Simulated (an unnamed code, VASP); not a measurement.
# Cross-check of TeWSe (2H-WSeTe monolayer) between VASP and the unnamed code

Wanted: the spread between two codes on one cell, functional and k mesh. Of the first pair: The structure shown is the start of the unnamed-code relaxation below; VASP solves that cell, so the two are compared at the walk's first step.

Calculated with the unnamed code; plane waves, with VASP 6.6.1 beside it; PBE with D3(BJ).

### 1. Starting point

The cell holds 3 atoms: 1 Te, 1 W and 1 Se. Cell: a = 3.435 Å, b = 3.435 Å, c = 38.758 Å, α = 90.0°, β = 90.0°, γ = 120.0°. Vacuum lies along c.

### 2. The unnamed code: relaxation, PBE with D3(BJ)

The unnamed code runs on its PAW soft_1 files.

The two programs are compared at the cell with which this relaxation starts, whose forces are those of its first step.

File input.yaml:

```yaml
crystal:
  lattice:
    - [3.435, 0.0, 0.0]
    - [-1.7175, 2.974797262, 0.0]
    - [0.0, 0.0, 38.7575467564]
  atoms:
    - { symbol: Te, position: [0.3333333333, 0.6666666667, 0.4502348951] }
    - { symbol: W, position: [0.0, 0.0, 0.5033325073] }
    - { symbol: Se, position: [0.3333333333, 0.6666666667, 0.5497651049] }
  periodic: [true, true, false]
kpoints:
  mp_grid: { grid: [12, 12, 1] }
hamiltonian:
  xc: pbe
  dispersion: d3bj
  pseudopotentials: { kind: paw, paw: { folder: soft_1 } }
scf:
  occupations: { method: fermi_dirac, width: 0.05 }
  convergence: { dr2_threshold: 1.0e-09 }
relax:
  f_tol: 0.004
  max_steps: 90
  cell: {}
output:
  write_potential: true
  write_density: true
  volumetric_format: npy
```

Command:

```console
> dft run input.yaml --threads 2 --pin off --max-ram 3072MiB --backend cpu --events-out ev --progress --plain --runs-dir out
```

Numbers of over 12 decimals in the logs are rounded to 6 here.

The program printed:

```text
Warning: relax.cell: scf.convergence.dr2_threshold = 1e-9 eV is looser than the 1.56224286292e-10 eV advised for a relaxation that steers and ends on the stress (1e-10 eV for each atom of the cell: 3, times the square of relax.cell.stress_2d_tol = 0.05 N/m over 13.9 Å (the atoms' height at the walk's start and 5 Å past either face), 3.608e-2 GPa, over a crystal's default 0.05). What an SCF threshold leaves in a stress goes as its square root, and in the free energy as the threshold itself, and one threshold admits the most on a small cell: [figures from the program's tests cut] Set scf.convergence.dr2_threshold to 1.56224286292e-10 eV or tighter. [rest of the remark cut]
Engine: dft, aarch64-unknown-linux-gnu
Pseudopotentials: kind: paw
Pseudopotential: Te, paw, valence charge 16, recommended cutoff 420 eV (normal), soft_1/Te.paw
Pseudopotential: W, paw, valence charge 14, recommended cutoff 420 eV (normal), soft_1/W.paw
Pseudopotential: Se, paw, valence charge 16, recommended cutoff 420 eV (normal), soft_1/Se.paw
Functional definition: PBE
  parameter kappa = 0.804
  parameter beta = 0.066725
  exchange = pbe_x(kappa = kappa, mu = beta*pi^2/3)
  correlation = pbe_c(beta = beta)
Crystal: 3 atoms, lattice volume = 396.041 Å³
Basis set: ecut = 420 eV, 7713 PW (Γ), exchange–correlation on 48×48×540 points (8 copies of the dense FFT grid, shifted against one another)
Bands: 28, of which v1, the nominal top of the filled ones, is band 23 counted from 1 (22 counted from 0)
Symmetry: 6 space group operations
Space group: P3m1 (ITA 156), of the structure as read, at distance tolerance 7.3e-5 Å
k-points: 19 of 144 (time reversal used)
Non-local potential: Te, projectors of the file, l = 0: 2, l = 1: 2, l = 2: 2, l = 3: 1
Non-local potential: W, projectors of the file, l = 0: 3, l = 1: 2, l = 2: 2, l = 3: 1
Non-local potential: Se, projectors of the file, l = 0: 2, l = 1: 2, l = 2: 3, l = 3: 1
PAW form: soft (Blöchl's): semilocal exchange-correlation on the pseudo side does not see the compensation charge
PAW one-centre angular grid: Te, 590 points (default); XC on 64 Gauss nodes
PAW one-centre angular grid: W, 590 points (default); XC on 64 Gauss nodes
PAW one-centre angular grid: Se, 590 points (default); XC on 64 Gauss nodes
Initial density: superposition of atomic densities (neutral atoms: chi_scale 0, normalization atom)
Initial wavefunctions: pseudopotential atomic-orbital guess
Functional: x = pbe(κ = 0.804, μ = 0.219515), c = pbe(β = 0.066725)
SCF iter   1: F=—  HF=-22836.884713 eV  |F-HF|=—  |Δ(HF+E_count)|=         —  Δρ=1.25e-2  dr2=2.28e0  ethr=3.10e-3  ⟨swp⟩=16.5  Hψ=3975  notcnv=0
preconditioner: auto → Resta (q_TF=auto, 1.906 Å⁻¹)  ε∞=2.1  [insulator: Δε(μ)=1.205 eV  Ē_g=7.640 eV  σ=0.050 eV  W_gap=1.00  n_scr=22 (ndim 8)  ℏωp=7.9 eV  f_vac=0.790  D(μ)=0.00/eV (n_scr^D=0)  ε∞_Penn≈2.1  vacuum switching on, ρ_ref=4.2e-3 e/Å³]
SCF iter   2: F=—  HF=-22837.100159 eV  |F-HF|=—  |Δ(HF+E_count)|=   2.15e-1  Δρ=1.25e-2  dr2=8.03e0  ethr=3.10e-3  ⟨swp⟩=5.2  Hψ=1279  notcnv=0  defer=3  recentre
SCF iter   3: F=—  HF=-22836.662690 eV  |F-HF|=—  |Δ(HF+E_count)|=   4.37e-1  Δρ=8.30e-3  dr2=1.25e0  ethr=3.10e-3  ⟨swp⟩=4.6  Hψ=1393  notcnv=0  defer=2
SCF iter   4: F=—  HF=-22836.519232 eV  |F-HF|=—  |Δ(HF+E_count)|=   1.43e-1  Δρ=3.14e-3  dr2=5.12e-2  ethr=2.72e-3  ⟨swp⟩=3.2  Hψ=920  notcnv=0  defer=3
SCF iter   5: F=—  HF=-22836.514054 eV  |F-HF|=—  |Δ(HF+E_count)|=   5.18e-3  Δρ=1.41e-3  dr2=9.90e-3  ethr=1.11e-4  ⟨swp⟩=3.4  Hψ=1233  notcnv=0  defer=3
SCF iter   6: F=—  HF=-22836.512890 eV  |F-HF|=—  |Δ(HF+E_count)|=   1.16e-3  Δρ=4.41e-4  dr2=5.68e-4  ethr=2.15e-5  ⟨swp⟩=3.3  Hψ=972  notcnv=0  defer=3
SCF iter   7: F=—  HF=-22836.512991 eV  |F-HF|=—  |Δ(HF+E_count)|=   1.01e-4  Δρ=1.55e-4  dr2=6.79e-5  ethr=1.23e-6  ⟨swp⟩=3.4  Hψ=1110  notcnv=0  defer=3
SCF iter   8: F=—  HF=-22836.513002 eV  |F-HF|=—  |Δ(HF+E_count)|=   1.16e-5  Δρ=5.24e-5  dr2=1.68e-5  ethr=1.48e-7  ⟨swp⟩=3.6  Hψ=1121  notcnv=0  defer=3
SCF iter   9: F=—  HF=-22836.513005 eV  |F-HF|=—  |Δ(HF+E_count)|=   3.04e-6  Δρ=8.63e-6  dr2=5.59e-7  ethr=3.65e-8  ⟨swp⟩=2.6  Hψ=876  notcnv=0  defer=3
SCF iter  10: F=—  HF=-22836.512933 eV  |F-HF|=—  |Δ(HF+E_count)|=   7.28e-5  Δρ=4.59e-6  dr2=2.07e-7  ethr=1.21e-9  ⟨swp⟩=3.4  Hψ=1031  notcnv=0  defer=3
[...]
SCF iter   3: F=—  HF=-22836.987150 eV  |F-HF|=—  |Δ(HF+E_count)|=   1.91e-4  Δρ=3.20e-4  dr2=3.17e-3  ethr=1.76e-6  ⟨swp⟩=3.3  Hψ=882  notcnv=0  recentre
SCF iter   4: F=—  HF=-22836.986891 eV  |F-HF|=—  |Δ(HF+E_count)|=   2.60e-4  Δρ=1.17e-4  dr2=9.26e-5  ethr=1.76e-6  ⟨swp⟩=2.8  Hψ=724  notcnv=0
SCF iter   5: F=—  HF=-22836.986887 eV  |F-HF|=—  |Δ(HF+E_count)|=   3.84e-6  Δρ=6.62e-5  dr2=6.21e-5  ethr=2.01e-7  ⟨swp⟩=3.3  Hψ=862  notcnv=0
SCF iter   6: F=—  HF=-22836.986887 eV  |F-HF|=—  |Δ(HF+E_count)|=   9.16e-8  Δρ=1.70e-5  dr2=8.64e-7  ethr=1.35e-7  ⟨swp⟩=2.7  Hψ=705  notcnv=0
SCF iter   7: F=—  HF=-22836.986819 eV  |F-HF|=—  |Δ(HF+E_count)|=   6.80e-5  Δρ=4.30e-6  dr2=2.98e-7  ethr=1.88e-9  ⟨swp⟩=4.1  Hψ=1167  notcnv=0
SCF iter   8: F=—  HF=-22836.986819 eV  |F-HF|=—  |Δ(HF+E_count)|=   1.52e-9  Δρ=1.71e-6  dr2=2.47e-8  ethr=6.48e-10  ⟨swp⟩=2.3  Hψ=653  notcnv=0
SCF iter   9: F=-22836.986819 eV  HF=-22836.986819 eV  |F-HF|=2.68e-9  |Δ(HF+E_count)|=   1.41e-8  Δρ=3.58e-7  dr2=5.79e-10  ethr=2.17e-12  ⟨swp⟩=12.2  Hψ=4997  notcnv=0
SCF 3 converged in 9 iterations: F = -22836.986819 eV  dr2 = 5.79e-10
  Residual-converged pass: ⟨swp⟩=1.1  Hψ=611  notcnv=0  max |occ|·‖R‖ = 7.0e-9 eV (tolerance 1.0e-8 eV)  dr2=5.79e-10  dr2_onsite=1.50e-10  max |Δocc| = 3.0e-19
relax step   3: F+E_penalty+E_count = -22836.98681875 eV  Δ(F+E_penalty+E_count) = -7.828e-3 eV  max|allowed force component| = 7.047e-2 eV/Å  Δτ_max = 0.0308 Å  P = -0.129 N/m  Ω = 387.057 Å³  energy of the carried Pulay correction = +3.170e-4 eV  fix = [c, alpha, beta]  reactions: c -0.000 N/m  (9 SCF iters, accepted)
[...]
relax step   4: F+E_penalty+E_count = -22836.98707444 eV  Δ(F+E_penalty+E_count) = -2.557e-4 eV  max|allowed force component| = 3.468e-3 eV/Å  Δτ_max = 0.0041 Å  P = +0.010 N/m  Ω = 387.043 Å³  energy of the carried Pulay correction = +3.176e-4 eV  fix = [c, alpha, beta]  reactions: c +0.000 N/m  (8 SCF iters, accepted)
[...]
relax step   5: F+E_penalty+E_count = -22836.98669665 eV  Δ(F+E_penalty+E_count) = +3.778e-4 eV  max|allowed force component| = 3.439e-3 eV/Å  Δτ_max = 0.0000 Å  P = +0.013 N/m  Ω = 387.043 Å³  fix = [c, alpha, beta]  reactions: c +0.000 N/m  stress off target by 1.32e-2 N/m on what of the cell is left free  SCF on the basis re-selected at this cell (its energy is not comparable with the rows above)  (6 SCF iters)
basis re-selected at this cell: Δ(F+E_penalty+E_count) = +3.778e-4 eV, ΔP = +0.003 N/m vs the last step (what re-selecting the basis moved, of the pressure what is left beyond the Pulay correction that the steps carried, after the strain that the cell walked since its last selection, with what the two solves' SCF thresholds leave and, on support functions, any second-order correction that the steps lacked; it is no m [...]
SCF converged after 6 iterations
Free energy (F): -22836.986697 eV
Harris-Foulkes:  -22836.986697 eV  (|F-HF|=7.64e-11)
Internal energy: -22836.986697 eV  (E = F + TS)
E sigma→0 (E₀):  -22836.986697 eV
Entropy (-TS):   -0.000000 eV (-0.000 meV/atom)
Fermi energy:    -4.200325 eV
--- Per-component energies (eV) ---
  E_band       = -1530.165755
  E_kinetic    = 706.034097
  E_local      = -156295.810814  (includes V_loc(G=0)·N_el)
  E_nonlocal   = -312.519668
  E_hartree    = 77771.968703
  E_xc         = -475.343404
  E_vxc        = -423.898058  (∫ρ·V_xc dr)
  E_paw        = -15380.077238  (= ΣΔE_a)
  E_vpaw       = -747.910211  (= ΣTr[D̂ρ^β])
  E_aug_tail   = -0.000119  (compensation charges beyond the density's cutoff)
  E_ewald      = 71149.852343
  E_disp       = -1.090596  (pairwise vdW)
  E_smearing   = -0.000000  (= −TS)
  E_closure    = 0.000000  (closes the sum)
  Σ components = -22836.986697   (vs F -22836.986697, Δ=0.00e0)
--- Forces (eV/Å), atoms counted from 1 ---
  atom   1  Te     0.00000000    -0.00000000    -0.00266797
  atom   2  W     -0.00000000     0.00000000     0.00343869
  atom   3  Se     0.00000000    -0.00000000    -0.00077244
  max |Σ_I F_I| component: 1.72e-6 eV/Å
--- 2D stress c σ (N/m, compression-positive) ---
        0.013177       0.000000       0.000000
       -0.000000       0.013177       0.000000
        0.000000       0.000000       0.000000
  P = ½ c Tr σ = 0.0132 N/m
--- Band table (eV; the first three rows and the last of 19) ---
  k-point 0: bands = [... 19 lower, -7.0395, -5.6770, -5.6770, -5.1874, -1.9759, -1.9759, -1.1588, -1.1588, ... 1 higher]
  k-point 1: bands = [... 19 lower, -6.9804, -5.8253, -5.8028, -5.1791, -2.2604, -1.9335, -1.7641, -1.2463, ... 1 higher]
  k-point 2: bands = [... 19 lower, -6.8961, -6.1673, -6.0060, -5.3283, -2.7794, -2.3330, -2.1058, -1.1798, ... 1 higher]
  k-point 18: bands = [... 19 lower, -8.3140, -8.1831, -6.9885, -4.8997, -3.4148, -2.5089, -1.6114, -0.1699, ... 1 higher]
  the weakly bound empty levels are not read free of the cell's end (no_gap_told)
--- Relaxed structure (4 steps of the walk, 4 accepted, 1 SCFs on fresh bases) ---
  F+E_penalty+E_count = -22836.98669665 eV   max|allowed force component| = 3.439e-3 eV/Å   (the final SCF, on the basis selected at the relaxed cell)
  cell:  # Å, volume = 387.0425 Å³
    - [3.395751, 0, 0]
    - [-1.697876, 2.940807, 0]
    - [0, 0, 38.7575467564]
  atoms:
    - { symbol: Te, position: [0.333333, 0.666667, 0.454719] }
    - { symbol: W, position: [-1.0905103186487734e-19, -3.700743415524894e-17, 0.503257] }
    - { symbol: Se, position: [0.333333, 0.666667, 0.545357] }
```

Elapsed: 64 s, on 2 threads of Arm Neoverse V1, shared host; peak memory 0.65 GiB.

### 3. VASP: single point, PBE with D3(BJ), start cell, pair 1

The same cell, functional, mesh and smearing now go to VASP, with its own data sets.

Lines of VASP's logs that name or quote its potential files are left out.

File INCAR:

```
SYSTEM = TeWSe
PREC = Accurate
ENCUT = 520
EDIFF = 1E-06
NELM = 120
ISMEAR = -1
SIGMA = 0.05
LREAL = .FALSE.
ALGO = Normal
GGA = PE
IVDW = 12
NBANDS = 15
LASPH = .TRUE.
LORBIT = 11
LWAVE = .FALSE.
LCHARG = .FALSE.
ISIF = 2
LDIPOL = .TRUE.
IDIPOL = 3
DIPOL = 0.5 0.5 0.501
LVHAR = .TRUE.
GGA_COMPAT = .FALSE.
EFERMI = MIDGAP
NELMDL = -8
```

File POSCAR:

```
TeWSe
1.0
    3.4350000000      0.0000000000      0.0000000000
   -1.7175000000      2.9747970000      0.0000000000
    0.0000000000      0.0000000000     38.7575470000
Te W Se
1 1 1
Direct
    0.3333333333      0.6666666667      0.4502348923
    0.0000000000      0.0000000000      0.5033324993
    0.3333333333      0.6666666667      0.5497651077
```

File KPOINTS:

```
Automatic mesh
0
Gamma
12 12 1
0 0 0
```

PAW data sets: Te, W and Se (PBE family, release 64).

Command:

```console
> mpirun -np 1 vasp_std
```

The program printed:

```text
[banner, memory and clock lines left out]
running    1 mpi-ranks, on    1 nodes
 distrk:  each k-point on    1 cores,    1 groups
 distr:  one band on    1 cores,    1 groups

 POSCAR found type information on POSCAR TeW Se
 POSCAR found :  3 types and       3 ions
 LDA part: xc-table for (Slater+PW92), standard interpolation
 POSCAR, INCAR and KPOINTS ok, starting setup
 FFT: planning ... GRIDC
 FFT: planning ... GRID_SOFT
 FFT: planning ... GRID
 WAVECAR not read
 entering main loop
       N       E                     dE             d eps       ncg     rms          rms(c)
DAV:   1     0.126678618212E+03    0.12668E+03   -0.49085E+03   570   0.787E+02
DAV:   2    -0.390904362693E+01   -0.13059E+03   -0.12050E+03  1025   0.130E+02
DAV:   3    -0.207492394237E+02   -0.16840E+02   -0.16638E+02   822   0.620E+01
DAV:   4    -0.212055258437E+02   -0.45629E+00   -0.45292E+00   747   0.132E+01
DAV:   5    -0.212165793014E+02   -0.11053E-01   -0.11049E-01   839   0.198E+00
DAV:   6    -0.212168264116E+02   -0.24711E-03   -0.24711E-03   810   0.252E-01
DAV:   7    -0.212168288641E+02   -0.24525E-05   -0.24525E-05   860   0.243E-02
DAV:   8    -0.212168289069E+02   -0.42836E-07   -0.42433E-07   679   0.284E-03    0.163E+01
DAV:   9    -0.204294446958E+02    0.78738E+00   -0.37483E+00   865   0.124E+01    0.642E+00
DAV:  10    -0.203825185027E+02    0.46926E-01   -0.33124E+00   762   0.120E+01    0.504E+00
DAV:  11    -0.200497361896E+02    0.33278E+00   -0.74967E-01   769   0.586E+00    0.901E-01
DAV:  12    -0.200466370467E+02    0.30991E-02   -0.77753E-02   795   0.186E+00    0.283E-01
DAV:  13    -0.200453803841E+02    0.12567E-02   -0.82350E-03   794   0.622E-01    0.304E-01
DAV:  14    -0.200449011209E+02    0.47926E-03   -0.10293E-03   815   0.182E-01    0.200E-01
[...]
DAV:  21    -0.200442604760E+02   -0.36693E-04   -0.19298E-06   708   0.582E-03    0.302E-03
DAV:  22    -0.200442997592E+02   -0.39283E-04   -0.14273E-06   616   0.459E-03    0.162E-03
DAV:  23    -0.200443126390E+02   -0.12880E-04   -0.26832E-07   600   0.253E-03    0.115E-03
DAV:  24    -0.200443277695E+02   -0.15131E-04   -0.49148E-07   555   0.210E-03    0.159E-03
DAV:  25    -0.200443293844E+02   -0.16149E-05   -0.80442E-08   642   0.872E-04    0.610E-04
DAV:  26    -0.200443347121E+02   -0.53277E-05   -0.10621E-07   503   0.114E-03    0.327E-04
DAV:  27    -0.200443372458E+02   -0.25337E-05   -0.62486E-08   558   0.801E-04    0.344E-04
DAV:  28    -0.200443378552E+02   -0.60935E-06   -0.95948E-09   579   0.396E-04
   1 F= -.21068341E+02 E0= -.21068340E+02  d E =-.309201E-05
```

Hardware: 1 MPI rank of Intel Xeon Platinum 8375C at 2.90GHz (Ice Lake), shared host.

(Continued in part 2 of 2.)

[Lines on the potential files, build, host, timing and source positions are cut from VASP's logs without a mark.]

[Logs are printed without paths, hosts, clocks, repeated set-up lines and the standing remarks that a program may print on its own settings, such as how far it seeks lower states.]

[Hosts, paths, dates, database ids (printed as entryN), source tags and the programs' standing remarks are cut or masked in the printed files.]

[VASP runs that did not converge can be left out without a line of their own.]
